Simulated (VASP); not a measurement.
These are PBE GGA, VASP's PBE PAW potentials (set 64) (plane waves; VASP) values and carry that method's errors.

VASP input:

### KPOINTS
```
Automatic mesh
0
Gamma
16 16 16
0 0 0
```

### INCAR
```
SIGMA  =  0.01   # width (eV)
ALGO  =  Normal   # blocked Davidson
NELM  =  100
ENCUT  =  400   # plane-wave cut-off (eV)
LCHARG  =  F
ISIF  =  2   # forces and stress, cell fixed
SYSTEM  =  C
LREAL  =  F
LASPH  =  T
ISMEAR  =  0
EDIFF  =  1E-6
LWAVE  =  F
PREC  =  Accurate
GGA  =  PE   # PBE
```

**POSCAR**
```
C
1
    0.0000000000     1.7803750000     1.7803750000
    1.7803750000     0.0000000000     1.7803750000
    1.7803750000     1.7803750000     0.0000000000
C
2
Direct
  0.4141520000   0.5251590000   0.5403940000
  0.8358480000   0.7248410000   0.7096060000
```

POTCAR, in this order: C (PBE.64 set). Program: vasp_std.

What will the output report for the number of irreducible k-points (NKPTS), largest plane-wave count, number of space-group operations, FFT grid (NGX, NGY, NGZ)?

```json
{
  "number of irreducible k-points (NKPTS)": "2052",
  "largest_plane_wave_count": "214",
  "number_of_space_group_operations": "2",
  "FFT grid (NGX, NGY, NGZ)": "16 × 16 × 16"
}
```

The structure comes from a computed database's C entry; how it stands against other phases isn't given here. The cell was not relaxed at this level, atoms are displaced from their ideal sites.
